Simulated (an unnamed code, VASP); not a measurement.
# TiW (W-Ti-Ti-W stack, (111) layers) in two plane-wave programs

Aim: how closely do two programs agree when they are given the same cell, functional and k mesh? Of the first pair: The structure shown is the start of the unnamed-code relaxation below; VASP solves that cell, so the two are compared at the walk's first step.

Method: plane waves, with VASP 6.6.1 beside it; PBEsol, in the unnamed code.

## 1. The starting structure

The cell holds 4 atoms: 2 W and 2 Ti. Its edges and angles: a = 2.923 Å, b = 2.923 Å, c = 38.118 Å, α = 90.0°, β = 90.0°, γ = 120.0°. It derives from TiW. Vacuum lies along c. The height across the vacuum is the one that the program set for its solve, not the one typed.

## 2. The unnamed code: relaxation, PBEsol

The unnamed code runs on its PAW soft_1 files.

The two programs are compared at the cell with which this relaxation starts, whose forces are those of its first step.

The input, input.yaml:

```yaml
crystal:
  lattice:
    - [2.92265, 0.0, 0.0]
    - [-1.46133, 2.53109, 0.0]
    - [0.0, 0.0, 18.15901]
  atoms:
    - { symbol: W, position: [0.0, 0.0, 0.30287993] }
    - { symbol: Ti, position: [0.33333333, 0.66666667, 0.43429331] }
    - { symbol: Ti, position: [0.66666667, 0.33333333, 0.56570669] }
    - { symbol: W, position: [0.0, 0.0, 0.69712007] }
  periodic: [true, true, false]
kpoints:
  mp_grid: { grid: [9, 9, 1] }
hamiltonian:
  xc: pbesol
  pseudopotentials: { kind: paw, paw: { folder: soft_1 }, xc_functional: pbe }
scf:
  occupations: { method: gaussian, width: 0.1 }
output:
  forces: true
  stress: true
  eigenvalues: true
relax:
  adjacent_minimum: "off"
  f_tol: 0.05
  max_steps: 80
  cell: { stress_2d_tol: 0.02 }
```

On the command line:

```sh
$ dft run input.yaml --threads 4 --pin off --max-ram 12288MiB --backend cpu --events-out ev --progress --plain --runs-dir out
```

Numbers of over 12 decimals in the logs are rounded to 6 here.

The program printed:

```text
Warning: crystal.periodic: the lattice vector that does not repeat stood 0.000° off the slab's normal, 18.159 Å along it as the deck builds it. The run solves the slab on a vector along the normal, 38.118 Å long, with every atom where it was (on the deck's vector they left 11.00 Å outside them, and the widest stretch free of ions among them is 2.39 Å). A fractional position that the run reports is one of the run's ce [...]
The last accepted step is kept in <dir> (removed where the run ends without a failure and the disk answers)
crystal.periodic: the lattice vector that does not repeat stood 0.000° off the slab's normal, 18.159 Å along it as the deck builds it. The run solves the slab on a vector along the normal, 38.118 Å long, with every atom where it was (on the deck's vector they left 11.00 Å outside them, and the widest stretch free of ions among them is 2.39 Å). A fractional position that the run reports is one of the run's cell, which [...]
Engine: dft, aarch64-unknown-linux-gnu
Pseudopotentials: kind: paw
Pseudopotential: W, paw, valence charge 14, recommended cutoff 420 eV (normal), soft_1/W.paw
Pseudopotential: Ti, paw, valence charge 12, recommended cutoff 420 eV (normal), soft_1/Ti.paw
Functional definition: PBEsol
  exchange = pbesol_x
  correlation = pbesol_c
Crystal: 4 atoms, lattice volume = 281.978 Å³
Basis set: ecut = 420 eV, 5455 PW (Γ), exchange–correlation on 40×40×512 points (8 copies of the dense FFT grid, shifted against one another)
Bands: 32, of which v1, the nominal top of the filled ones, is band 26 counted from 1 (25 counted from 0)
Symmetry: 12 space group operations
Space group: P-3m1 (ITA 164), of the structure as read, at distance tolerance 6.6e-5 Å
k-points: 12 of 81
Non-local potential: W, projectors of the file, l = 0: 3, l = 1: 2, l = 2: 2, l = 3: 1
Non-local potential: Ti, projectors of the file, l = 0: 3, l = 1: 2, l = 2: 3, l = 3: 1
PAW form: soft (Blöchl's): semilocal exchange-correlation on the pseudo side does not see the compensation charge
PAW frozen core: W, regenerated for the run's functional, and the local potential with it (the file was generated under x = pbe(κ = 0.804, μ = 0.219515), c = pbe(β = 0.066725))
PAW frozen core: Ti, regenerated for the run's functional, and the local potential with it (the file was generated under x = pbe(κ = 0.804, μ = 0.219515), c = pbe(β = 0.066725))
PAW one-centre angular grid: W, 590 points (default); XC on 64 Gauss nodes
PAW one-centre angular grid: Ti, 590 points (default); XC on 64 Gauss nodes
Initial density: superposition of atomic densities (neutral atoms: chi_scale 0, normalization atom)
Initial wavefunctions: pseudopotential atomic-orbital guess
Functional: x = pbesol(κ = 0.804, μ = 0.123457), c = pbesol(β = 0.046)
[...]
SCF iter   2: F=—  HF=-25459.630140 eV  |F-HF|=—  |Δ(HF+E_count)|=   8.35e-4  Δρ=3.79e-4  dr2=4.42e-4  ethr=4.46e-5  ⟨swp⟩=2.0  Hψ=524  notcnv=0
SCF iter   3: F=—  HF=-25459.630062 eV  |F-HF|=—  |Δ(HF+E_count)|=   7.81e-5  Δρ=1.91e-4  dr2=7.76e-4  ethr=8.49e-7  ⟨swp⟩=4.7  Hψ=1142  notcnv=0
SCF iter   4: F=—  HF=-25459.630032 eV  |F-HF|=—  |Δ(HF+E_count)|=   3.02e-5  Δρ=3.72e-5  dr2=7.07e-6  ethr=8.49e-7  ⟨swp⟩=2.7  Hψ=607  notcnv=0
SCF iter   5: F=—  HF=-25459.630260 eV  |F-HF|=—  |Δ(HF+E_count)|=   2.28e-4  Δρ=2.34e-5  dr2=1.99e-6  ethr=1.36e-8  ⟨swp⟩=4.0  Hψ=937  notcnv=0
SCF iter   6: F=—  HF=-25459.630262 eV  |F-HF|=—  |Δ(HF+E_count)|=   1.70e-6  Δρ=8.29e-6  dr2=9.39e-8  ethr=3.83e-9  ⟨swp⟩=3.9  Hψ=751  notcnv=0
SCF iter   7: F=-25459.630262 eV  HF=-25459.630262 eV  |F-HF|=2.44e-7  |Δ(HF+E_count)|=   4.46e-7  Δρ=4.02e-6  dr2=2.23e-8  ethr=9.38e-11  ⟨swp⟩=18.0  Hψ=2472  notcnv=0
SCF 5 converged in 7 iterations: F = -25459.630262 eV  dr2 = 2.23e-8
relax step   5: F+E_penalty+E_count = -25459.63026220 eV  Δ(F+E_penalty+E_count) = -4.422e-4 eV  max|allowed force component| = 3.081e-3 eV/Å  Δτ_max = 0.0101 Å  P = -0.093 N/m  Ω = 244.893 Å³  energy of the carried Pulay correction = +2.476e-3 eV  fix = [c, alpha, beta]  reactions: c -0.000 N/m  (7 SCF iters, dr2 threshold 4.88e-8 eV, accepted)
[...]
relax step   6: F+E_penalty+E_count = -25459.63029474 eV  Δ(F+E_penalty+E_count) = -3.254e-5 eV  max|allowed force component| = 1.313e-3 eV/Å  Δτ_max = 0.0018 Å  P = +0.003 N/m  Ω = 244.727 Å³  energy of the carried Pulay correction = +2.488e-3 eV  fix = [c, alpha, beta]  reactions: c +0.000 N/m  (6 SCF iters, dr2 threshold 7.38e-9 eV, accepted)
[...]
relax step   7: F+E_penalty+E_count = -25459.62767362 eV  Δ(F+E_penalty+E_count) = +2.621e-3 eV  max|allowed force component| = 1.814e-3 eV/Å  Δτ_max = 0.0000 Å  P = +0.006 N/m  Ω = 244.727 Å³  fix = [c, alpha, beta]  reactions: c +0.000 N/m  stress off target by 5.65e-3 N/m on what of the cell is left free  SCF on the basis re-selected at this cell (its energy is not comparable with the rows above)  (9 SCF iters)
basis re-selected at this cell: Δ(F+E_penalty+E_count) = +2.621e-3 eV, ΔP = +0.003 N/m vs the last step (what re-selecting the basis moved, of the pressure what is left beyond the Pulay correction that the steps carried, after the strain that the cell walked since its last selection, with what the two solves' SCF thresholds leave and, on support functions, any second-order correction that the steps lacked; it is no m [...]
SCF converged after 9 iterations
Free energy (F): -25459.627674 eV
Harris-Foulkes:  -25459.627674 eV  (|F-HF|=9.46e-11)
Internal energy: -25459.596556 eV  (E = F + TS)
E sigma→0 (E₀):  -25459.612115 eV
Entropy (-TS):   -0.031118 eV (-7.779 meV/atom)
Fermi energy:    -5.448885 eV
--- Per-component energies (eV) ---
  E_band       = -1687.316119
  E_kinetic    = 1409.100914
  E_local      = -243216.459915  (includes V_loc(G=0)·N_el)
  E_nonlocal   = 80.879068
  E_hartree    = 120734.087107
  E_xc         = -760.918025
  E_vxc        = -750.433248  (∫ρ·V_xc dr)
  E_paw        = -18938.318199  (= ΣΔE_a)
  E_vpaw       = -678.577292  (= ΣTr[D̂ρ^β])
  E_aug_tail   = 0.000142  (compensation charges beyond the density's cutoff)
  E_ewald      = 115231.309867
  E_core_change = 0.722485  (= ΣΔE_core)
  E_smearing   = -0.031118  (= −TS)
  E_closure    = 0.000000  (closes the sum)
  Σ components = -25459.627674   (vs F -25459.627674, Δ=0.00e0)
--- Forces (eV/Å), atoms counted from 1 ---
  atom   1  W      0.00000000    -0.00000000    -0.00181392
  atom   2  Ti     0.00000000     0.00000000    -0.00094945
  atom   3  Ti     0.00000000    -0.00000000     0.00094945
  atom   4  W      0.00000000     0.00000000     0.00181392
  max |Σ_I F_I| component: 2.17e-19 eV/Å
--- 2D stress c σ (N/m, compression-positive) ---
        0.005649      -0.000000       0.000000
       -0.000000       0.005649       0.000000
        0.000000       0.000000       0.000000
  P = ½ c Tr σ = 0.0056 N/m
--- Band table (eV; the first three rows and the last of 12) ---
  k-point 0: bands = [... 22 lower, -5.5511, -5.5511, -5.5465, -5.5465, -5.3936, -5.3651, -5.0358, -4.3493, ... 2 higher]
  k-point 1: bands = [... 22 lower, -6.0840, -6.0158, -5.7830, -5.6827, -5.1554, -5.0515, -5.0450, -4.5574, ... 2 higher]
  k-point 2: bands = [... 22 lower, -6.6004, -6.5143, -6.4150, -6.1178, -5.1442, -4.9581, -4.2588, -3.8710, ... 2 higher]
  k-point 11: bands = [... 22 lower, -6.5427, -6.3612, -6.3612, -6.3167, -6.3167, -5.7394, -5.7394, -3.5951, ... 2 higher]
--- Relaxed structure (6 steps of the walk, 6 accepted, 1 SCFs on fresh bases) ---
  F+E_penalty+E_count = -25459.62767362 eV   max|allowed force component| = 1.814e-3 eV/Å   (the final SCF, on the basis selected at the relaxed cell)
  cell:  # Å, volume = 244.7271 Å³
    - [2.722767, 2.689323369175311e-6, 0]
    - [-1.361386, 2.357984, 0]
    - [0, 0, 38.118021]
  atoms:
    - { symbol: W, position: [-6.587182181558912e-19, 2.634871971088468e-19, 0.143816] }
    - { symbol: Ti, position: [0.333333, 0.666667, 0.207162] }
    - { symbol: Ti, position: [0.666667, 0.333333, 0.269227] }
    - { symbol: W, position: [6.587182181558919e-19, -2.634871971088468e-19, 0.332573] }
```

The job ended after 27 s (4 threads of Arm Neoverse V1, shared host; peak memory 0.64 GiB).

In the SCF lines HF is the Harris–Foulkes energy and dr2 the Hartree energy of the density residual, in eV; the loop may stop once dr2 is under the threshold and the program's other checks hold. Hψ counts applications of the Hamiltonian.

## 3. VASP: single point, PBEsol, start cell, pair 1

The same cell, functional, mesh and smearing now go to VASP, with its own data sets.

Lines of VASP's logs that name or quote its potential files are left out.

The input, INCAR:

```
SYSTEM = TiW
PREC = Accurate
ENCUT = 520
EDIFF = 1E-06
NELM = 120
ISMEAR = 0
SIGMA = 0.1
LREAL = .FALSE.
ALGO = Normal
GGA = PS
NBANDS = 24
LASPH = .TRUE.
LORBIT = 11
LWAVE = .FALSE.
LCHARG = .FALSE.
ISIF = 2
LDIPOL = .TRUE.
IDIPOL = 3
DIPOL = 0.5 0.5 0.238
LVHAR = .TRUE.
GGA_COMPAT = .FALSE.
NELMDL = -8
KPAR = 2
```

The input, POSCAR:

```
TiW
1.0
    2.9226500000      0.0000030000      0.0000000000
   -1.4613280000      2.5310880000      0.0000000000
    0.0000000000      0.0000000000     38.1180210000
W Ti
2 2
Direct
    0.0000000000      0.0000000000      0.1442887080
    0.0000000000      0.0000000000      0.3321003994
    0.3333333333      0.6666666667      0.2068926139
    0.6666666667      0.3333333333      0.2694964935
```

The input, KPOINTS:

```
Automatic mesh
0
Gamma
9 9 1
0 0 0
```

PAW data sets: W and Ti_sv (PBE family, release 64).

On the command line:

```sh
$ mpirun -np 2 vasp_std
```

The program printed:

```text
[banner, memory and clock lines left out]
running    2 mpi-ranks, on    1 nodes
 distrk:  each k-point on    1 cores,    2 groups
 distr:  one band on    1 cores,    1 groups

 POSCAR found type information on POSCAR W Ti
 POSCAR found :  2 types and       4 ions
|                                                                             |
|               ----> ADVICE to this user running VASP <----                  |
|                                                                             |
|     You enforced a specific xc type in the INCAR file but a different       |
|     [... a line on the potential file left out ...]
|     I HOPE YOU KNOW WHAT YOU ARE DOING!                                     |
|                                                                             |

 LDA part: xc-table for (Slater+PW92), standard interpolation
 POSCAR, INCAR and KPOINTS ok, starting setup
 FFT: planning ... GRIDC
 FFT: planning ... GRID_SOFT
 FFT: planning ... GRID
 WAVECAR not read
 entering main loop
       N       E                     dE             d eps       ncg     rms          rms(c)
DAV:   1     0.276565502964E+03    0.27657E+03   -0.17282E+04   736   0.124E+03
DAV:   2    -0.297074897154E+01   -0.27954E+03   -0.27136E+03   688   0.346E+02
DAV:   3    -0.402453738373E+02   -0.37275E+02   -0.36266E+02  1088   0.105E+02
DAV:   4    -0.444922222129E+02   -0.42468E+01   -0.42173E+01   872   0.322E+01
DAV:   5    -0.448994797935E+02   -0.40726E+00   -0.40680E+00   912   0.806E+00
DAV:   6    -0.449089136088E+02   -0.94338E-02   -0.94290E-02   888   0.154E+00
DAV:   7    -0.449091806201E+02   -0.26701E-03   -0.26695E-03   960   0.221E-01
DAV:   8    -0.449091862087E+02   -0.55886E-05   -0.55880E-05   904   0.341E-02    0.227E+01
DAV:   9    -0.428354602876E+02    0.20737E+01   -0.28531E+01   824   0.276E+01    0.107E+01
DAV:  10    -0.711209204553E+02   -0.28285E+02   -0.24663E+02   920   0.542E+01    0.395E+01
DAV:  11    -0.397574552694E+02    0.31363E+02   -0.14381E+02   944   0.446E+01    0.644E+00
DAV:  12    -0.400303524292E+02   -0.27290E+00   -0.17995E+01   816   0.167E+01    0.182E+00
DAV:  13    -0.401410918725E+02   -0.11074E+00   -0.14835E+00   872   0.658E+00    0.132E+00
DAV:  14    -0.401411966193E+02   -0.10475E-03   -0.12089E-01   952   0.172E+00    0.757E-01
[...]
DAV:  22    -0.401347061691E+02   -0.16318E-04   -0.69872E-06   768   0.194E-02    0.366E-03
DAV:  23    -0.401347481280E+02   -0.41959E-04   -0.65781E-06   648   0.170E-02    0.454E-03
DAV:  24    -0.401347635249E+02   -0.15397E-04   -0.11186E-06   592   0.696E-03    0.403E-03
DAV:  25    -0.401347704681E+02   -0.69431E-05   -0.29888E-07   528   0.450E-03    0.235E-03
DAV:  26    -0.401347799727E+02   -0.95046E-05   -0.30109E-07   536   0.350E-03    0.501E-04
DAV:  27    -0.401347852316E+02   -0.52589E-05   -0.20329E-07   536   0.199E-03    0.426E-04
DAV:  28    -0.401347866551E+02   -0.14236E-05   -0.59936E-08   528   0.195E-03    0.824E-04
DAV:  29    -0.401347872728E+02   -0.61764E-06   -0.21588E-08   520   0.812E-04
   1 F= -.40134787E+02 E0= -.40119610E+02  d E =-.303539E-01
```

From OUTCAR (step 3):

```text
ion  position               nearest neighbor table
   1  0.000  0.000  0.144-   3 2.92   3 2.92   3 2.92
   2  0.000  0.000  0.332-   4 2.92   4 2.92   4 2.92
   3  0.333  0.667  0.207-   1 2.92   1 2.92   1 2.92
   4  0.667  0.333  0.269-   2 2.92   2 2.92   2 2.92

  LATTYP: Found a hexagonal cell.
 ALAT       =     2.9226500000
 C/A-ratio  =    13.0422804646

 Subroutine GETGRP returns: Found 12 space group operations
 (whereof  6 operations were pure point group operations)

The static configuration has the point symmetry C_3v.
 The point group associated with its full space group is D_3d.

 Found     12 irreducible k-points:

   k-points           NKPTS =     12   k-points in BZ     NKDIM =     12   number of bands    NBANDS=     24

   dimension x,y,z NGX =    24 NGY =   24 NGZ =  288
   dimension x,y,z NGXF=    48 NGYF=   48 NGZF=  576

   ENCUT  =  520.0 eV  38.22 Ry    6.18 a.u.   5.43  5.43 70.87*2*pi/ulx,y,z

   NELECT =      36.0000    total number of electrons

 k-points in reciprocal lattice and weights: Automatic mesh
   0.00000000  0.00000000  0.00000000       0.012
   0.11111111 -0.00000000  0.00000000       0.074
   0.22222222 -0.00000000  0.00000000       0.074
   0.33333333  0.00000000  0.00000000       0.074
   0.44444444 -0.00000000  0.00000000       0.074
   0.11111111  0.11111111  0.00000000       0.074
   0.22222222  0.11111111  0.00000000       0.148
   0.33333333  0.11111111  0.00000000       0.148
   0.44444444  0.11111111  0.00000000       0.074
   0.22222222  0.22222222  0.00000000       0.074
   0.33333333  0.22222222  0.00000000       0.148
   0.33333333  0.33333333  0.00000000       0.025

 dipolmoment           0.000000      0.000000      0.000000 electrons x Angstroem

 average (electrostatic) potential at core
       1 -47.3676       2 -47.3676       3 -82.6205       4 -82.6205

 E-fermi :  -2.1338

 k-point     1 :       0.0000    0.0000    0.0000
  band No.  band energies     occupation
    ...
     14      -2.6998      2.00000
     15      -2.1450      1.12664
     16      -2.1450      1.12660
     17      -2.1371      1.03777
     18      -2.1371      1.03772
     19      -1.7835      0.00000
     20      -1.5737      0.00000
     21      -1.4205      0.00000
     22      -1.2541      0.00000
     23      -1.2503      0.00000
    ...

 k-point     2 :       0.1111   -0.0000    0.0000
  band No.  band energies     occupation
    ...
     14      -2.6691      2.00000
     15      -2.5241      2.00000
     16      -2.4871      2.00000
     17      -2.1932      1.59988
     18      -2.1134      0.77390
     19      -1.7803      0.00000
     20      -1.7714      0.00000
     21      -1.4723      0.00000
     22      -1.3274      0.00000
     23      -1.2117      0.00000
    ...

 k-point     3 :       0.2222   -0.0000    0.0000
  band No.  band energies     occupation
    ...
     14      -3.1638      2.00000
     15      -2.9759      2.00000
     16      -2.9494      2.00000
     17      -2.7799      2.00000
     18      -2.5293      2.00000
     19      -1.7097      0.00000
     20      -1.3749      0.00000
     21      -1.1121      0.00000
     22      -0.8925      0.00000
     23      -0.8906      0.00000
    ...

  Total      -12.2782044    -12.2782079     -5.1167897      0.0000019      0.0000000      0.0000000
  in kB      -69.7639055    -69.7639250    -29.0732440      0.0000111      0.0000000      0.0000000
  external PRESSURE =     -56.2003582 kB  Pullay stress =       0.0000000 kB

  energy-cutoff  :      520.00
  volume of cell :      281.98
      direct lattice vectors                 reciprocal lattice vectors
     2.922650000  0.000003000  0.000000000     0.342155033  0.197543795  0.000000000
    -1.461328000  2.531088000  0.000000000    -0.000000406  0.395086780  0.000000000
     0.000000000  0.000000000 38.118021000     0.000000000  0.000000000  0.026234311

 POSITION                                       TOTAL-FORCE (eV/Angst)
 -----------------------------------------------------------------------------------
      0.00000      0.00000      5.50000         0.000000      0.000000      0.752338
      0.00000      0.00000     12.65901         0.000000     -0.000000     -0.752338
     -0.00000      1.68739      7.88634         0.000000      0.000000     -0.124017
      1.46132      0.84370     10.27267        -0.000000      0.000000      0.124017
 -----------------------------------------------------------------------------------
    total drift:                                0.000000      0.000000     -0.000004

  FREE ENERGIE OF THE ION-ELECTRON SYSTEM (eV)
  ---------------------------------------------------
  free  energy   TOTEN  =       -40.1347872728 eV

  energy  without entropy=      -40.1044333828  energy(sigma->0) =      -40.11961033

 vacuum level on the upper side and lower side of the slab         3.103         3.103

 total charge
# of ion       s       p       d       tot
------------------------------------------
    1        0.647   0.424   3.862   4.932
    2        0.647   0.424   3.862   4.932
    3        2.239   6.140   1.835  10.214
    4        2.239   6.140   1.835  10.214
--------------------------------------------------
tot          5.770  13.129  11.393  30.292

[... 3 further parts left out ...]
```

The data set W keeps the semicore shell frozen, which is cheaper and a little less accurate.

## 4. Side by side

Known differences besides the potentials themselves: the unnamed code cuts the interaction across the vacuum, VASP repeats the sheet with a dipole correction (LDIPOL); the data sets hold 52 valence electrons in the unnamed code (on its PAW soft_1 files) and 36 in VASP; the cutoff is 420 eV in the unnamed code and 520 eV in VASP; the unnamed code makes its cores anew for this functional, VASP keeps those of its PBE data sets. Total energies have different zeros and are not compared.

Forces (eV/Å; atoms numbered as in POSCAR):

```csv
atom,"unnamed code x, y, z","VASP x, y, z"
W1,"0.000, 0.000, 0.693","0.000, 0.000, 0.752"
W2,"0.000, 0.000, -0.693","0.000, 0.000, -0.752"
Ti3,"0.000, 0.000, -0.073","0.000, 0.000, -0.124"
Ti4,"0.000, 0.000, 0.073","0.000, 0.000, 0.124"
```

The forces differ by 32 meV/Å r.m.s., which is 10.3 % of the r.m.s. force of 0.311 eV/Å (both taken over all components). Where the cell holds vacuum, a pressure given here is an average over it and none of the material.

## 5. Further runs

Further runs change the set-up of one program: the unnamed code's method, potentials or start, or VASP's data sets, cutoff or form of LDA. The table gives that difference for each run.

```
                                                          run  r.m.s. force difference (meV/Å)
                                                     as above                               32
VASP with the data sets W_sv and Ti_sv and a cutoff of 400 eV                              1.7
```

## 6. The unnamed code: relaxation, PBEsol

This run makes the geometry at which the two programs are then compared.

The structure compared here is the end of the unnamed-code relaxation.

This is the run of step 2 again, met here at its other cell.

(Part 1 of 2 ends here.)

[Lines on the potential files, build, host, timing and source positions are cut from VASP's logs without a mark.]

[Logs are printed without paths, hosts, clocks, repeated set-up lines and the standing remarks that a program may print on its own settings, such as how far it seeks lower states.]

[Hosts, paths, dates, database ids (printed as entryN), source tags and the programs' standing remarks are cut or masked in the printed files.]

[VASP runs that did not converge can be left out without a line of their own.]
